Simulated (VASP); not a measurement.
Method: PBEsol GGA, VASP's PBE PAW potentials (set 64) (plane waves; VASP).

VASP ran on this input.

POSCAR:
```
InN
1.0
  0.0000000000   2.4945657303   2.4945657303
  2.4945657303   0.0000000000   2.4945657303
  2.4945657303   2.4945657303   0.0000000000
In N
1 1
Direct
  0.0000000000   0.0000000000   0.0000000000
  0.2500000000   0.2500000000   0.2500000000
```

**INCAR**
```
NELM  =  100   ! most electronic steps
NSW  =  40
SIGMA  =  0.1   ! width (eV)
LASPH  =  .TRUE.   ! aspherical one-centre terms
PREC  =  Accurate
ISMEAR  =  1   ! Methfessel-Paxton
GGA  =  PS   ! PBEsol
EDIFFG  =  -0.01
ENCUT  =  600   ! plane-wave cut-off (eV)
ISIF  =  3   ! ions, shape and volume
ALGO  =  Normal   ! blocked Davidson
EDIFF  =  1E-7   ! SCF stop (eV)
IBRION  =  2   ! conjugate gradients
LWAVE  =  .FALSE.
LREAL  =  .FALSE.   ! projection in real space or not
LCHARG  =  .FALSE.
SYSTEM  =  InN
LMAXMIX  =  4
PSTRESS  =  100   ! kbar
```

**KPOINTS**
```
Automatic mesh
0
Gamma
12 12 12
0 0 0
```

POTCAR, in this order: In_d N (PBE.64 set). Program: vasp_std.

Energy and stress use the plane-wave basis of the starting cell. Unless said otherwise, spin-orbit coupling is left out, though it shifts the bands of the heavy elements here.

**Question.** Estimate the energy per atom (σ→0), volume per atom, band gap (on the k-mesh).

**Answer.** 
```
Property                                                    Result
------------------------  ----------------------------------------
energy per atom (σ→0)                               -5.751 eV/atom
band gap (on the k-mesh)  none (metal, semimetal or under 0.01 eV)
volume per atom                                      14.55 Å³/atom
```

File OSZICAR:
```
...
       N       E                     dE             d eps       ncg     rms          rms(c)
DAV:   1    -0.115028524836E+02    0.20403E-02   -0.64766E-03  2257   0.218E+00    0.126E-01
DAV:   2    -0.115026241186E+02    0.22836E-03   -0.46456E-04  2237   0.634E-01    0.369E-02
DAV:   3    -0.115025895257E+02    0.34593E-04   -0.88217E-05  2352   0.348E-01    0.158E-02
DAV:   4    -0.115025893987E+02    0.12707E-06   -0.97882E-06  2808   0.456E-02    0.170E-02
DAV:   5    -0.115025898682E+02   -0.46955E-06   -0.74641E-07  2708   0.981E-03    0.373E-03
DAV:   6    -0.115025899658E+02   -0.97625E-07   -0.84431E-08   981   0.124E-02
   4 F= -.96859402E+01 E0= -.96859719E+01  d E =-.644519E-01
```

The compound is InN in the zinc blende structure, a metastable form; wurtzite is the usual one. This run relaxes it under an external pressure of 10 GPa. F and E0 in the last line of OSZICAR are therefore enthalpies, with the pressure-volume term included; the energy per atom in the table leaves that term out. Symmetry was kept, so distortions that lower it aren't found.
